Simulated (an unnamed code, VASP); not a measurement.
# KVSe3 in two plane-wave programs, part 3 of 3

One calculation is typed for both programs; each brings its own data sets. How far apart do they land? The cell is generated by rule, not measured, and may not be a known phase. The cell is taken from a series of runs on this material, whose earlier steps may have relaxed, scaled, displaced or heated it; both programs get it as it stands.

VASP 6.6.1 and the unnamed code.

So far: unnamed code: relaxation of cell and atoms, PBEsol, pair 1; VASP: relaxation of cell and atoms, PBEsol, pair 1; Comparison; VASP: relaxation of cell and atoms, PBEsol, pair 2; the unnamed code: relaxation of cell and atoms, PBEsol, pair 2; Differences.

## 8. The unnamed code: relaxation of cell and atoms, PBEsol, pair 3

Level of this step: the unnamed code beside VASP: Kohn-Sham DFT, plane waves, PBEsol (unnamed code).

The relaxed volume is the usual yardstick between codes: in a stiff, nearly cubic crystal its relative difference is about their pressure difference at one cell divided by the bulk modulus. Its start cell is another than that of the pair before, and may be another structure of the material.

The cell is taken from a series of runs on this material, whose earlier steps may have relaxed, scaled, displaced or heated it; both programs get it as it stands.

The input, input.yaml:

```yaml
crystal:
  lattice:
    - [4.7744017636, 0.0, 0.0]
    - [0.0, 4.5225746147, 0.0]
    - [-0.5151249469, 0.0, 5.7984783681]
  atoms:
    - { symbol: K, position: [0.0025173705, 0.0, 0.0031793808] }
    - { symbol: V, position: [0.5513514191, 0.5, 0.4039875327] }
    - { symbol: Se, position: [0.0154826482, 0.5, 0.5197256792] }
    - { symbol: Se, position: [0.5071193319, 0.5, 0.0229204795] }
    - { symbol: Se, position: [0.4415075155, 0.0, 0.5315961777] }
kpoints:
  mp_grid: { grid: [8, 8, 6] }
hamiltonian:
  xc: pbesol
  pseudopotentials: { kind: paw, paw: { folder: soft_1 }, xc_functional: pbe }
scf:
  occupations: { method: methfessel_paxton, width: 0.2 }
output:
  forces: true
  stress: true
  eigenvalues: true
relax:
  adjacent_minimum: "off"
  f_tol: 0.001
  max_steps: 60
  cell: { stress_tol: 0.01 }
```

Command:

```console
> dft run input.yaml --threads 8 --pin off --max-ram 16384MiB --backend cpu --events-out ev --progress --plain --runs-dir out
```

Numbers of over 12 decimals in the logs are rounded to 6 here.

Output:

```text
[...]
Crystal: 5 atoms, lattice volume = 125.204 Å³
Basis set: ecut = 420 eV, 2425 PW (Γ), exchange–correlation on 64×64×80 points (8 copies of the dense FFT grid, shifted against one another)
Bands: 42, of which v1, the nominal top of the filled ones, is band 35 counted from 1 (34 counted from 0)
Symmetry: 2 space group operations
[...]
k-points: 130 of 384 (time reversal used)
[...]
- [4.775207, -1.3289696397029067e-18, -0.00598515]
    - [-1.2588727664375333e-18, 4.520824, 9.03265003123925e-19]
    - [-0.522481, 1.3014797653330242e-18, 5.804340]
  atoms:
    - { symbol: K, position: [0.0019909, -1.0520234918535711e-19, 0.00280984] }
    - { symbol: V, position: [0.551624, 0.500000, 0.403990] }
    - { symbol: Se, position: [0.015902, 0.500000, 0.519803] }
    - { symbol: Se, position: [0.506667, 0.500000, 0.023249] }
    - { symbol: Se, position: [0.441795, 0, 0.531557] }
[key lines of the parts left out:]
SCF converged after 6 iterations
Free energy (F): -20677.391016 eV
Fermi energy:    7.494588 eV
P = ⅓ Tr σ = 0.0019 GPa (0.019 kbar)
```

It took 39 s on 8 threads of Arm Neoverse V2, shared host; peak memory 0.89 GiB.

## 9. VASP: relaxation of cell and atoms, PBEsol, pair 3

The same cell, functional, mesh and smearing now go to VASP, with its own data sets.

The input, INCAR:

```
SYSTEM = KVSe3
PREC = Accurate
ENCUT = 500
EDIFF = 1E-07
NELM = 120
ISMEAR = 1
SIGMA = 0.2
LREAL = .FALSE.
ALGO = Normal
GGA = PS
NBANDS = 26
LASPH = .TRUE.
LORBIT = 11
LWAVE = .FALSE.
LCHARG = .FALSE.
ISIF = 3
IBRION = 2
NSW = 80
EDIFFG = -0.005
GGA_COMPAT = .FALSE.
NELMIN = 4
KPAR = 2
```

The input, POSCAR:

```
KVSe3
1.0
    4.7744020000      0.0000000000      0.0000000000
    0.0000000000      4.5225750000      0.0000000000
   -0.5151250000      0.0000000000      5.7984780000
K V Se
1 1 3
Direct
    0.0025173450      0.0000000000      0.0031794550
    0.5513513721      0.5000000000      0.4039875636
    0.0154827134      0.5000000000      0.5197256935
    0.5071194091      0.5000000000      0.0229204974
    0.4415075446      0.0000000000      0.5315962223
```

The input, KPOINTS:

```
Automatic mesh
0
Gamma
8 8 6
0 0 0
```

Potentials, in the order of the species: K_sv, V_sv and Se (PBE family, release 64).

Command:

```console
> mpirun -np 2 vasp_std
```

Output:

```text
[... set-up lines as in an earlier step ...]
 entering main loop
       N       E                     dE             d eps       ncg     rms          rms(c)
DAV:   1     0.324795265762E+03    0.32480E+03   -0.20030E+04  7488   0.138E+03
DAV:   2    -0.378757329699E+01   -0.32858E+03   -0.32260E+03  7692   0.358E+02
DAV:   3    -0.293979076407E+02   -0.25610E+02   -0.24950E+02  8528   0.897E+01
DAV:   4    -0.301717238231E+02   -0.77382E+00   -0.77247E+00 10094   0.139E+01
[...]
DAV:  16    -0.257398906138E+02   -0.51287E-06   -0.49017E-06  7520   0.130E-02    0.512E-03
DAV:  17    -0.257398904822E+02    0.13157E-06   -0.18650E-06  6554   0.754E-03    0.211E-03
DAV:  18    -0.257398905477E+02   -0.65479E-07   -0.17075E-07  4304   0.302E-03
   1 F= -.25739891E+02 E0= -.25741460E+02  d E =-.257399E+02
[...]
2 F= -.25739928E+02 E0= -.25741483E+02  d E =-.370253E-04
[...]
3 F= -.25739973E+02 E0= -.25741534E+02  d E =-.823338E-04
[...]
4 F= -.25739983E+02 E0= -.25741560E+02  d E =-.964190E-05
[...]
5 F= -.25739983E+02 E0= -.25741559E+02  d E =-.963762E-05
[...]
reached required accuracy - stopping structural energy minimisation
```

Hardware: 2 MPI ranks of Intel Xeon Platinum 8488C (Sapphire Rapids), shared host.

OUTCAR, selected parts (step 9):

```text
  Total       -0.0051198     -0.0045437      0.0044994      0.0000000      0.0000000     -0.0105070
  in kB       -0.0653966     -0.0580386      0.0574723      0.0000000      0.0000000     -0.1342091
  external PRESSURE =      -0.0219876 kB  Pullay stress =       0.0000000 kB

 POSITION                                       TOTAL-FORCE (eV/Angst)
 -----------------------------------------------------------------------------------
      0.01036      0.00000      0.01843        -0.000455      0.000000     -0.000271
      2.42545      2.26285      2.34306         0.003243      0.000000      0.003520
     -0.19397      2.26285      3.01518        -0.002777      0.000000     -0.000651
      2.41100      2.26285      0.13223        -0.000673      0.000000     -0.002094
      1.83478      0.00000      3.08385         0.000663      0.000000     -0.000504
 -----------------------------------------------------------------------------------
    total drift:                               -0.000064     -0.000000      0.000242

  FREE ENERGIE OF THE ION-ELECTRON SYSTEM (eV)
  ---------------------------------------------------
  free  energy   TOTEN  =       -25.7399825191 eV

  energy  without entropy=      -25.7447113226  energy(sigma->0) =      -25.74155879

[... 1 part as in an earlier step ...]

[... 3 further parts left out ...]
[key lines of the parts left out:]
E-fermi :   3.1444
```

The run keeps the 2 symmetry operations of its start, so it cannot find a distortion of lower symmetry.

## 10. Differences

What differs besides the data sets and the points named for the pairs above, as far as they apply: the data sets hold 70 valence electrons in the unnamed code (on its PAW soft_1 files) and 40 in VASP. Total energies have different zeros and are not compared.

Both answers:

```csv
quantity,unnamed code,VASP,difference
volume (Å³),125.29,125.43,-0.11 %
"edge a after relaxation, in the typed setting (Å)",4.775,4.778,-0.05 %
"edge b after relaxation, in the typed setting (Å)",4.521,4.526,-0.11 %
"edge c after relaxation, in the typed setting (Å)",5.828,5.824,+0.07 %
```

## 11. Outcome

```json
{"difference in volume (relaxation of cell and atoms, PBEsol, pair 1)": "-0.17 %", "difference in volume (relaxation of cell and atoms, PBEsol, pair 2)": "-0.16 %", "difference in volume (relaxation of cell and atoms, PBEsol, pair 3)": "-0.11 %"}
```

**Reading.** The difference in volume is -0.17 % (relaxation of cell and atoms, PBEsol, pair 1), within the 1.2 % picked in this series as the mark of a large difference, as far as the stopping tolerances let one tell. The data sets hold unlike numbers of valence electrons (70 in the unnamed code and 40 in VASP), so part of the differences may come from the potentials. 2 further pairs of this series are not shown here. Such differences can come from data sets, numerical settings and the points named under the comparisons, not from the functional's error against experiment.

[Lines on the potential files, build, host, timing and source positions are cut from VASP's logs without a mark.]

[Logs are printed without paths, hosts, clocks, repeated set-up lines and the standing remarks that a program may print on its own settings, such as how far it seeks lower states.]

[Hosts, paths, dates, database ids (printed as entryN), source tags and the programs' standing remarks are cut or masked in the printed files.]

[VASP runs that did not converge can be left out without a line of their own.]
